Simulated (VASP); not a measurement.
These are PBEsol GGA, VASP's PBE PAW potentials (set 64) (plane waves; VASP 6.6.1) values and carry that method's errors.

Input for VASP

**KPOINTS**
```
Automatic mesh
0
Gamma
9 9 9
0 0 0
```

### POSCAR
```
AgCl
1.0
  0.0000000000   2.5423768558   2.5423768558
  2.5423768558   0.0000000000   2.5423768558
  2.5423768558   2.5423768558   0.0000000000
Ag Cl
1 1
Cartesian
  2.5423768558   2.5423768558   0.0000000000
  2.5423768558   2.5423768558   2.5423768558
```

INCAR:
```
SYSTEM = AgCl
PREC = Accurate; ENCUT = 500; LREAL = .FALSE.
LASPH = .TRUE.
EDIFF = 1E-6; NELM = 100; ALGO = Normal
LMAXMIX = 4
ISMEAR = 0; SIGMA = 0.05
GGA = PS
IBRION = 2; NSW = 40; ISIF = 3
EDIFFG = -0.02; PSTRESS = 200
LWAVE = .FALSE.; LCHARG = .FALSE.
```

POTCAR, in this order: Ag Cl (PBE.64 set). Program: vasp_std.

What VASP printed:

OSZICAR:
```
       N       E                     dE             d eps       ncg     rms          rms(c)
DAV:   1     0.986787932608E+02    0.98679E+02   -0.90090E+03   966   0.125E+03
DAV:   2    -0.229404525834E+01   -0.10097E+03   -0.95452E+02  1063   0.264E+02
DAV:   3    -0.582760442440E+01   -0.35336E+01   -0.35231E+01  1055   0.526E+01
DAV:   4    -0.585428869057E+01   -0.26684E-01   -0.26679E-01  1060   0.502E+00
DAV:   5    -0.585461315802E+01   -0.32447E-03   -0.32447E-03  1050   0.547E-01    0.138E+01
DAV:   6    -0.568641737301E+01    0.16820E+00   -0.41325E-01   970   0.968E+00    0.881E+00
DAV:   7    -0.568032426969E+01    0.60931E-02   -0.89830E-02   930   0.249E+00    0.259E+00
DAV:   8    -0.567852318508E+01    0.18011E-02   -0.38127E-03   975   0.811E-01    0.354E-01
DAV:   9    -0.567840874148E+01    0.11444E-03   -0.97005E-04  1020   0.329E-01    0.613E-02
DAV:  10    -0.567841417961E+01   -0.54381E-05   -0.92063E-06  1015   0.386E-02    0.302E-02
DAV:  11    -0.567841985309E+01   -0.56735E-05   -0.47218E-06   960   0.262E-02    0.822E-03
DAV:  12    -0.567841986206E+01   -0.89692E-08   -0.41983E-07   535   0.993E-03
   1 F= -.15757253E+01 E0= -.15757253E+01  d E =-.157573E+01
```

File OUTCAR:
```
------------------------ aborting loop because EDIFF is reached ----------------------------------------
  FORCE on cell =-STRESS in cart. coord.  units (eV):
  Direction    XX          YY          ZZ          XY          YZ          ZX
  --------------------------------------------------------------------------------------
  Total        4.1160298      4.1160298      4.1160298      0.0000000      0.0000000     -0.0000000
  in kB      200.6500712    200.6500712    200.6500712      0.0000000      0.0000000     -0.0000000
  external PRESSURE =       0.6500712 kB  Pullay stress =     200.0000000 kB
  volume of cell :       32.87
      direct lattice vectors                 reciprocal lattice vectors
     0.000000000  2.542376856  2.542376856    -0.196666359  0.196666359  0.196666359
     2.542376856  0.000000000  2.542376856     0.196666359 -0.196666359  0.196666359
     2.542376856  2.542376856  0.000000000     0.196666359  0.196666359 -0.196666359
  FREE ENERGIE OF THE ION-ELECTRON SYSTEM (eV)
  ---------------------------------------------------
  free  energy   TOTEN  =        -5.6784198621 eV

  energy  without entropy=       -5.6784198621  energy(sigma->0) =       -5.67841986
  enthalpy is  TOTEN    =        -1.5757252793 eV   P V=        4.1026945827

 reached required accuracy - stopping structural energy minimisation
```
(Selected blocks of OUTCAR.)

The compound is AgCl, held by symmetry in the rock salt structure. It was relaxed first under an external pressure of 20 GPa. Real AgCl leaves rock salt for other phases well below this pressure, so this is a hypothetical compressed cell, not the stable phase.
